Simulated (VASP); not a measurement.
# FeCO3 (R-3c) in VASP: single point with r2SCAN

Aim: the single point of FeCO3 with r2SCAN.

Program: VASP 6.6.1. These are calculated values, not measurements. Logs are shortened: lines on timing, memory, paths and dates and some standing lists are left out, and cuts for length are marked.

### Step 1. The cell of the first run

It takes space group R-3c (No. 167, trigonal). Conventional cell: a = 4.666 Å, b = 4.666 Å, c = 15.301 Å, α = 90.00°, β = 90.00°, γ = 120.00°. Fe (site symmetry -3) has 6 O at 2.14 Å within 2.8 Å. C (site symmetry 32) has 3 O at 1.26 Å within 1.7 Å. Within 1.7 Å of O (site symmetry 2) lie 1 C at 1.26 Å.

### Step 2. Single point, r2SCAN

The input, POSCAR:

```
FeCO3
1.0
    4.6662680000      0.0000000000      0.0000000000
   -2.3331340000      4.0411060000      0.0000000000
   -2.3331340000      1.3470350000      5.1001910000
Fe C O
2 2 6
Direct
    0.0000000000      0.0000000000      0.0000000000
    0.5000000000      0.5000000000      0.5000000000
    0.2500000000      0.7500000000      0.7500000000
    0.7500000000      0.2500000000      0.2500000000
    0.5192000000      0.7500000000      0.7500000000
    0.2500000000      0.0192000000      0.7500000000
    0.9808000000      0.4808000000      0.7500000000
    0.4808000000      0.2500000000      0.2500000000
    0.7500000000      0.9808000000      0.2500000000
    0.0192000000      0.5192000000      0.2500000000
```

The input, INCAR.step1:

```
SYSTEM = FeCO3
  ALGO = Normal
  EDIFF = 1E-4
  ENCUT = 520
  GGA = PE
  ISMEAR = -1
  LASPH = .True.
  LCHARG = .False.
  LREAL = .False.
  LWAVE = .True.
  NBANDS = 41
  NELM = 80
  PREC = Accurate
  SIGMA = 0.1
```

The input, INCAR.step2:

```
SYSTEM = FeCO3
  ALGO = Normal
  EDIFF = 1E-6
  ENCUT = 520
  ISIF = 2
  ISMEAR = -1
  ISTART = 1
  LASPH = .True.
  LCHARG = .False.
  LMIXTAU = .True.
  LREAL = .False.
  LWAVE = .False.
  METAGGA = R2SCAN
  NBANDS = 41
  NELM = 80
  PREC = Accurate
  SIGMA = 0.1
```

The input, KPOINTS:

```
k-points
0
Gamma
  6 6 6
  0 0 0
```

Potentials or basis: VASP PAW PBE potentials, release 64 (Fe, C, O).

Run with:

```sh
cat potpaw_PBE.64/Fe/POTCAR potpaw_PBE.64/C/POTCAR potpaw_PBE.64/O/POTCAR > POTCAR
cp INCAR.step1 INCAR
mpirun -np 1 vasp_std > vasp.out
cp INCAR.step2 INCAR
mpirun -np 1 vasp_std > vasp.out
```

OUTCAR:

```text
SYSTEM = FeCO3
   EDIFF = 1E-6
   ENCUT = 520
   ISIF = 2
   ISMEAR = -1
   ISTART = 1
   LASPH = .True.
   LREAL = .False.
   METAGGA = R2SCAN
   NELM = 80
   PREC = Accurate

 ion  position               nearest neighbor table
   1  0.000  0.000  0.000-   5 2.14   8 2.14   7 2.14  10 2.14   9 2.14   6 2.14
   2  0.500  0.500  0.500-   5 2.14   8 2.14   6 2.14   9 2.14   7 2.14  10 2.14
   3  0.250  0.750  0.750-   6 1.26   7 1.26   5 1.26
   4  0.750  0.250  0.250-   9 1.26  10 1.26   8 1.26
   5  0.519  0.750  0.750-   3 1.26   2 2.14   1 2.14
   6  0.250  0.019  0.750-   3 1.26   2 2.14   1 2.14
   7  0.981  0.481  0.750-   3 1.26   1 2.14   2 2.14
   8  0.481  0.250  0.250-   4 1.26   2 2.14   1 2.14
   9  0.750  0.981  0.250-   4 1.26   2 2.14   1 2.14
  10  0.019  0.519  0.250-   4 1.26   1 2.14   2 2.14

  LATTYP: Found a trigonal (rhomboedric) cell.
 ALAT       =     5.7680122910
 COS(alpha) =     0.6727670659

  Lattice vectors:

 A1 = (   2.3331340000,   1.3470350000,   5.1001910000)
 A2 = (  -2.3331340000,   1.3470350000,   5.1001910000)
 A3 = (   0.0000000000,  -2.6940710000,   5.1001910000)

Analysis of symmetry for initial positions (statically):
=====================================================================
 Subroutine PRICEL returns:
 Original cell was already a primitive cell.

 Routine SETGRP: Setting up the symmetry group for a
 trigonal (rhombohedral) supercell.

 Subroutine GETGRP returns: Found 12 space group operations
 (whereof  6 operations were pure point group operations)
 out of a pool of 12 trial point group operations.

The static configuration has the point symmetry S_6 .
 The point group associated with its full space group is D_3d.

Analysis of symmetry for dynamics (positions and initial velocities):
=====================================================================
 Subroutine PRICEL returns:
 Original cell was already a primitive cell.

 Routine SETGRP: Setting up the symmetry group for a
 trigonal (rhombohedral) supercell.

 Subroutine GETGRP returns: Found 12 space group operations
 (whereof  6 operations were pure point group operations)
 out of a pool of 12 trial point group operations.

The dynamic configuration has the point symmetry S_6 .
 The point group associated with its full space group is D_3d.

 Subroutine INISYM returns: Found 12 space group operations
 (whereof  6 operations are pure point group operations),
 and found     1 'primitive' translations

[... 121 lines left out ...]
   NELECT =      60.0000    total number of electrons
   NUPDOWN=      -1.0000    fix difference up-down
   EMIN   =  10.00;   EMAX   =-10.00  energy-range for DOS
   EFERMI =   0.00;   METHOD = LEGACY
   ISMEAR =    -1;   SIGMA  =   0.10  broadening in eV -4-tet -1-fermi 0-gaus
   EFERMI_NEDOS =   21; number of points for ismear=-14 and -15
   IALGO  =     38    algorithm
   IMIX   =      4    mixing-type and parameters
     AMIX     =   0.40;   BMIX     =  1.00
     AMIX_MAG =   1.60;   BMIX_MAG =  1.00
  volume/ion in A,a.u.               =       9.62        64.90
  Fermi-wavevector in a.u.,A,eV,Ry     =   1.398856  2.643455 26.623869  1.956799
  Thomas-Fermi vector in A             =   2.521973
   LORBIT       =      0    0 simple, 1 ext, 2 COOP (PROOUT), +10 PAW based schemes
   METAGGA = R2SCAN    functional components
   LHFCALC =     F    Hartree Fock is set to
   AEXX    =    0.0000 exact exchange contribution
   IVDW    =     0    specifies the selected vdW correction
   LEPSILON=     F    determine dielectric tensor
   LRPA    =     F    only Hartree local field effects (RPA)
 non-spin polarized calculation
  energy-cutoff  :      520.00
  volume of cell :       96.17
 maximum number of plane-waves:      2608
 NGX is ok and might be reduce to    36
   NGX = 17   NGY = 17   NGZ = 21

 number of electron      59.9999995 magnetization

 Free energy of the ion-electron system (eV)
  ---------------------------------------------------
  ext. energy  EPLUGINS =         0.00000000
  ---------------------------------------------------
  free energy    TOTEN  =       -95.21253829 eV

  energy without entropy =      -95.21173873  energy(sigma->0) =      -95.21213851

 E-fermi :   4.2086     XC(G=0): -11.6153

 val. band max:        3.3499493234   @ k =   0.5000   0.5000  -0.0000
 cond. band min:       5.0133421197   @ k =   0.5000   0.5000  -0.0000
 fundamental gap:      1.6633927962
 Fermi energy:         4.2085800050

 k-point     1 :       0.0000    0.0000    0.0000
  band No.  band energies     occupation
      1     -22.4938      2.00000
      2     -22.0765      2.00000
      3     -18.7890      2.00000
      4     -18.7890      2.00000
      5     -18.6110      2.00000
      6     -18.6110      2.00000
[... 1045 lines left out ...]
     40      12.9054      0.00000
     41      14.3323      0.00000

 [... further k-points ...]

------------------------ aborting loop because EDIFF is reached ----------------------------------------

  FORCE on cell =-STRESS in cart. coord.  units (eV):
  Direction    XX          YY          ZZ          XY          YZ          ZX
  --------------------------------------------------------------------------------------
  -------------------------------------------------------------------------------------
  Total        0.8917412      0.8917409    -10.9544553     -0.0000000      0.0000007      0.0000000
  in kB       14.8556978     14.8556932   -182.4924953     -0.0000000      0.0000119      0.0000000
  external PRESSURE =     -50.9270348 kB  Pullay stress =       0.0000000 kB

 VOLUME and BASIS-vectors are now :
 -----------------------------------------------------------------------------
  energy-cutoff  :      520.00
  volume of cell :       96.17
      direct lattice vectors                 reciprocal lattice vectors
     4.666268000  0.000000000  0.000000000     0.214304022  0.123728504  0.065357038
    -2.333134000  4.041106000  0.000000000     0.000000000  0.247457008 -0.065357013
    -2.333134000  1.347035000  5.100191000     0.000000000  0.000000000  0.196071088

 POSITION                                       TOTAL-FORCE (eV/Angst)
 -----------------------------------------------------------------------------------
      0.00000      0.00000      0.00000         0.000000     -0.000000     -0.000000
      0.00000      2.69407      2.55010         0.000000     -0.000000     -0.000000
     -2.33313      4.04111      3.82514         0.000000     -0.000000      0.000000
      2.33313      1.34704      1.27505         0.000000     -0.000000     -0.000000
     -1.07697      4.04111      3.82514         3.404247     -0.000000     -0.000000
     -0.62808      1.08787      3.82514        -1.702123      2.948164     -0.000000
      1.70505      2.95324      3.82514        -1.702123     -2.948164     -0.000000
      1.07697      1.34704      1.27505        -3.404247     -0.000000     -0.000000
      0.62808      4.30028      1.27505         1.702123     -2.948164     -0.000000
     -1.70505      2.43490      1.27505         1.702123      2.948164     -0.000000
 -----------------------------------------------------------------------------------
    total drift:                                0.000000      0.000000     -0.000000

  FREE ENERGIE OF THE ION-ELECTRON SYSTEM (eV)
  ---------------------------------------------------
  free  energy   TOTEN  =       -95.2125382860 eV

  energy  without entropy=      -95.2117387288  energy(sigma->0) =      -95.21213851
```

OSZICAR.step1:

```text
N       E                     dE             d eps       ncg     rms          rms(c)
DAV:   1     0.704235871988E+03    0.70424E+03   -0.29074E+04  2632   0.159E+03
DAV:   2     0.908217430967E+01   -0.69515E+03   -0.63559E+03  2841   0.431E+02
DAV:   3    -0.789962943014E+02   -0.88078E+02   -0.84335E+02  3216   0.178E+02
DAV:   4    -0.825748357048E+02   -0.35785E+01   -0.35327E+01  3224   0.385E+01
DAV:   5    -0.827549076149E+02   -0.18007E+00   -0.17988E+00  3624   0.789E+00    0.241E+01
DAV:   6    -0.830182628373E+02   -0.26336E+00   -0.12036E+02  3676   0.764E+01    0.412E+01
DAV:   7    -0.738079780977E+02    0.92103E+01   -0.72006E+01  3289   0.120E+02    0.874E+00
DAV:   8    -0.738030243999E+02    0.49537E-02   -0.45783E+00  3263   0.109E+01    0.430E+00
DAV:   9    -0.737495503917E+02    0.53474E-01   -0.86328E-01  4006   0.802E+00    0.124E+00
DAV:  10    -0.737495269427E+02    0.23449E-04   -0.84721E-02  3360   0.191E+00    0.505E-01
DAV:  11    -0.737513513052E+02   -0.18244E-02   -0.47708E-03  3199   0.448E-01    0.268E-01
DAV:  12    -0.737508824972E+02    0.46881E-03   -0.31343E-03  3880   0.627E-01    0.820E-02
DAV:  13    -0.737509291016E+02   -0.46604E-04   -0.57903E-04  2909   0.133E-01
   1 F= -.73750929E+02 E0= -.73710269E+02  d E =-.813193E-01
```

It took 4.6 min on 1 thread of Intel Xeon 6975P-C (Granite Rapids), shared host; peak memory 0.31 GiB.

What came out:

- Free energy: -95.2125 eV
- Pressure: -5.1 GPa
- Largest force: 3.404 eV/Å
- Band gap on the k mesh: 1.66 eV, direct

Forces in eV/Å, atoms in the order of the input:
```
Fe   0.000  0.000  0.000
Fe   0.000  0.000  0.000
C    0.000  0.000  0.000
C    0.000  0.000  0.000
O    3.404  0.000  0.000
O   -1.702  2.948  0.000
O   -1.702 -2.948  0.000
O   -3.404  0.000  0.000
O    1.702 -2.948  0.000
O    1.702  2.948  0.000
```

Stress tensor (GPa, compression positive):
```
  1.49   0.00   0.00
  0.00   1.49   0.00
  0.00   0.00 -18.25
```

Levels at points of the mesh, in eV from the valence-band top:
```
           k point  band 26  band 27  band 28  band 29  band 30  band 31  band 32  band 33  band 34  band 35
(0.00, 0.00, 0.00)    -0.32    -0.32    -0.20    -0.20    -0.10     1.77     1.77     2.42     2.42     4.38
(0.50, 0.00, 0.00)    -0.34    -0.23    -0.23    -0.15    -0.15     1.83     1.83     2.07     2.07     5.06
(0.50, 0.50, 0.00)    -0.39    -0.35    -0.27    -0.07     0.00     1.66     1.88     2.03     2.16     5.08
(0.00, 0.00, 0.50)    -0.27    -0.22    -0.22    -0.22    -0.22     2.06     2.06     2.06     2.06     4.18
```

Caveat: the PAW data sets were made with another functional, which shifts forces and pressure a little. Spin polarisation is off, so any magnetic state and its effect on volume and gap are missing.
